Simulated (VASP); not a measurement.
Calculation: PBE GGA, VASP's PBE PAW potentials (set 64) (plane waves; VASP 6.6.1).

VASP ran on this input.

### POSCAR
```
GaAs
1
    0.0000000000     2.7595851655     2.7595851655
    2.7595851655     0.0000000000     2.7595851655
    2.7595851655     2.7595851655     0.0000000000
Ga As
1 1
Direct
  0.0000000000   0.0000000000   0.0000000000
  0.2500000000   0.2500000000   0.2500000000
```

**INCAR**
```
SYSTEM = GaAs
PREC = Accurate; ENCUT = 500; LREAL = F
LASPH = T
EDIFF = 1E-6; NELM = 100; ALGO = Normal
LMAXMIX = 4
ISMEAR = 0; SIGMA = 0.05
GGA = PE
IBRION = 2; NSW = 40; ISIF = 3
EDIFFG = -0.02; PSTRESS = 200
LWAVE = F; LCHARG = F
```

### KPOINTS
```
Automatic mesh
0
Gamma
8 8 8
0 0 0
```

POTCAR, in this order: Ga_d As (PBE.64 set). Program: vasp_std.

Output

File OUTCAR:
```
 ion  position               nearest neighbor table
   1  0.000  0.000  0.000-   2 2.39   2 2.39   2 2.39   2 2.39
   2  0.250  0.250  0.250-   1 2.39   1 2.39   1 2.39   1 2.39
  LATTYP: Found a face centered cubic cell.
 ALAT       =     5.5191703310
 Subroutine PRICEL returns:
 Original cell was already a primitive cell.
 Subroutine GETGRP returns: Found 24 space group operations
The static configuration has the point symmetry T_d .
The dynamic configuration has the point symmetry T_d .
 Subroutine INISYM returns: Found 24 space group operations
 Subroutine IBZKPT returns following result:
 Found     29 irreducible k-points:

 Following reciprocal coordinates:
            Coordinates               Weight
  0.000000  0.000000  0.000000      1.000000
  0.125000  0.000000  0.000000      8.000000
  0.250000  0.000000  0.000000      8.000000
  0.375000  0.000000  0.000000      8.000000
  0.500000  0.000000  0.000000      4.000000
  0.125000  0.125000  0.000000      6.000000
  0.250000  0.125000  0.000000     24.000000
  0.375000  0.125000  0.000000     24.000000
  0.500000  0.125000  0.000000     24.000000
...
```

File OSZICAR:
```
       N       E                     dE             d eps       ncg     rms          rms(c)
DAV:   1     0.806408848831E+02    0.80641E+02   -0.90489E+03   762   0.192E+03
DAV:   2    -0.209834358878E+01   -0.82739E+02   -0.79269E+02   814   0.326E+02
DAV:   3    -0.820056610572E+01   -0.61022E+01   -0.60689E+01   939   0.750E+01
DAV:   4    -0.829399829611E+01   -0.93432E-01   -0.93400E-01   909   0.105E+01
DAV:   5    -0.829551919363E+01   -0.15209E-02   -0.15208E-02   899   0.114E+00    0.315E+00
DAV:   6    -0.814251143553E+01    0.15301E+00   -0.26057E-01  1161   0.105E+01    0.192E+00
DAV:   7    -0.811810534078E+01    0.24406E-01   -0.87955E-02  1061   0.255E+00    0.577E-01
DAV:   8    -0.811865314724E+01   -0.54781E-03   -0.11216E-02   899   0.155E+00    0.130E-01
DAV:   9    -0.811902430376E+01   -0.37116E-03   -0.11085E-03   902   0.460E-01    0.485E-02
DAV:  10    -0.811908437559E+01   -0.60072E-04   -0.90535E-05  1025   0.127E-01    0.268E-02
DAV:  11    -0.811912989929E+01   -0.45524E-04   -0.70512E-05   824   0.766E-02    0.308E-03
DAV:  12    -0.811913016755E+01   -0.26827E-06   -0.12598E-06   662   0.201E-02
   1 F= -.28724956E+01 E0= -.28724956E+01  d E =-.287250E+01
       N       E                     dE             d eps       ncg     rms          rms(c)
DAV:   1    -0.137107255121E+02   -0.55916E+01   -0.69715E+01   989   0.154E+02    0.164E+01
DAV:   2    -0.817914042180E+01    0.55316E+01   -0.17193E+01   959   0.190E+02    0.581E+00
DAV:   3    -0.728775973051E+01    0.89138E+00   -0.79062E-01   842   0.110E+01    0.277E+00
DAV:   4    -0.705279134081E+01    0.23497E+00   -0.11245E-01   990   0.461E+00    0.876E-01
DAV:   5    -0.704360514148E+01    0.91862E-02   -0.13932E-02  1153   0.200E+00    0.351E-01
DAV:   6    -0.704052243093E+01    0.30827E-02   -0.24957E-03  1044   0.695E-01    0.701E-02
DAV:   7    -0.704054728142E+01   -0.24850E-04   -0.15982E-04   904   0.167E-01    0.848E-03
DAV:   8    -0.704054857396E+01   -0.12925E-05   -0.12765E-05  1161   0.936E-02    0.350E-03
DAV:   9    -0.704054973103E+01   -0.11571E-05   -0.26127E-06   798   0.188E-02    0.208E-03
DAV:  10    -0.704054983891E+01   -0.10787E-06   -0.41682E-07   417   0.193E-02
   2 F= -.27348353E+01 E0= -.27348353E+01  d E =0.137660E+00
       N       E                     dE             d eps       ncg     rms          rms(c)
DAV:   1    -0.988256726977E+01   -0.28420E+01   -0.29896E+01   994   0.149E+02    0.812E+00
DAV:   2    -0.831611035823E+01    0.15665E+01   -0.23055E+00   939   0.337E+01    0.394E+00
DAV:   3    -0.786976503472E+01    0.44635E+00   -0.69886E-01   999   0.196E+01    0.640E-01
DAV:   4    -0.783335847075E+01    0.36407E-01   -0.83381E-02   899   0.642E+00    0.289E-01
DAV:   5    -0.783050422109E+01    0.28542E-02   -0.82393E-03   904   0.210E+00    0.151E-01
DAV:   6    -0.782965087835E+01    0.85334E-03   -0.27804E-03   919   0.126E+00    0.388E-02
DAV:   7    -0.782960359358E+01    0.47285E-04   -0.49240E-04  1004   0.574E-01    0.125E-02
DAV:   8    -0.782961181261E+01   -0.82190E-05   -0.92051E-05   874   0.137E-01    0.112E-02
DAV:   9    -0.782961213272E+01   -0.32011E-06   -0.33005E-06   824   0.181E-02
   3 F= -.29829325E+01 E0= -.29829325E+01  d E =-.110437E+00
       N       E                     dE             d eps       ncg     rms          rms(c)
DAV:   1    -0.782079266746E+01    0.88191E-02   -0.76231E-03   989   0.199E+00    0.142E-01
DAV:   2    -0.782033343467E+01    0.45923E-03   -0.82216E-04   949   0.813E-01    0.640E-02
DAV:   3    -0.782022106471E+01    0.11237E-03   -0.12114E-04   989   0.267E-01    0.151E-02
DAV:   4    -0.782021049169E+01    0.10573E-04   -0.14121E-05   936   0.598E-02    0.434E-03
DAV:   5    -0.782020970355E+01    0.78814E-06   -0.56227E-07   392   0.122E-02
   4 F= -.29830388E+01 E0= -.29830388E+01  d E =-.110543E+00
```

File OUTCAR:
```
------------------------ aborting loop because EDIFF is reached ----------------------------------------
  FORCE on cell =-STRESS in cart. coord.  units (eV):
  Direction    XX          YY          ZZ          XY          YZ          ZX
  --------------------------------------------------------------------------------------
  Total        4.8408156      4.8408156      4.8408156     -0.0000000      0.0000000      0.0000000
  in kB      200.1506978    200.1506978    200.1506978     -0.0000000      0.0000000      0.0000000
  external PRESSURE =       0.1506978 kB  Pullay stress =     200.0000000 kB
  volume of cell :       38.75
      direct lattice vectors                 reciprocal lattice vectors
     0.000000000  2.685843318  2.685843318    -0.186161269  0.186161269  0.186161269
     2.685843318 -0.000000000  2.685843318     0.186161269 -0.186161269  0.186161269
     2.685843318  2.685843318 -0.000000000     0.186161269  0.186161269 -0.186161269
  FREE ENERGIE OF THE ION-ELECTRON SYSTEM (eV)
  ---------------------------------------------------
  free  energy   TOTEN  =        -7.8202097035 eV

  energy  without entropy=       -7.8202097035  energy(sigma->0) =       -7.82020970
  enthalpy is  TOTEN    =        -2.9830388131 eV   P V=        4.8371708904

 reached required accuracy - stopping structural energy minimisation
```
(Selected blocks of OUTCAR.)

**CONTCAR**
```
GaAs
   1.00000000000000
     0.0000000000000000    2.6858433176788594    2.6858433176788594
     2.6858433176788594   -0.0000000000000000    2.6858433176788594
     2.6858433176788594    2.6858433176788594   -0.0000000000000000
  Ga              As
     1     1
Direct
     1.0000000000000000    0.0000000000000000    0.0000000000000000
     0.2500000000000000    0.2500000000000000    0.2500000000000000
```

OUTCAR:
```
 val. band max:        5.5085842623   @ k =   0.0000   0.0000   0.0000

 cond. band min:       6.6341566665   @ k =   0.5000   0.5000   0.0000


 Fermi energy:         5.7106318875

 k-point     1 :       0.0000    0.0000    0.0000
  band No.  band energies     occupation
      1      -9.6674      2.00000
      2      -9.6674      2.00000
      3      -9.6674      2.00000
      4      -9.5421      2.00000
      5      -9.5421      2.00000
      6      -8.4417      2.00000
      7       5.5086      2.00000
      8       5.5086      2.00000
      9       5.5086      2.00000
     10       7.2447      0.00000
     11       9.2435      0.00000
     12       9.2435      0.00000
     13       9.2435      0.00000

 k-point     2 :       0.1250    0.0000    0.0000
  band No.  band energies     occupation
      1      -9.6984      2.00000
      2      -9.6615      2.00000
      3      -9.6615      2.00000
      4      -9.5425      2.00000
      5      -9.5425      2.00000
      6      -8.2088      2.00000
      7       3.5470      2.00000
      8       5.2060      2.00000
      9       5.2060      2.00000
     10       7.8758      0.00000
     11       9.6682      0.00000
     12       9.6682      0.00000
     13      10.0762      0.00000

 k-point     3 :       0.2500    0.0000    0.0000
  band No.  band energies     occupation
      1      -9.7554      2.00000
      2      -9.6489      2.00000
      3      -9.6489      2.00000
      4      -9.5419      2.00000
      5      -9.5419      2.00000
      6      -7.5680      2.00000
      7       0.9955      2.00000
      8       4.6624      2.00000
      9       4.6624      2.00000
     10       7.4725      0.00000
     11      10.2365      0.00000
     12      10.2365      0.00000
     13      12.2639      0.00000

 k-point     4 :       0.3750    0.0000    0.0000
  band No.  band energies     occupation
      1      -9.7994      2.00000
      2      -9.6391      2.00000
      3      -9.6391      2.00000
...
```

Energy and stress use the plane-wave basis of the starting cell.

The compound is GaAs in the zinc blende structure. This run relaxes it under an external pressure of 20 GPa, where zinc blende is no longer the stable phase: real GaAs turns into a denser, metallic one. Symmetry was kept, so distortions that lower it aren't found.
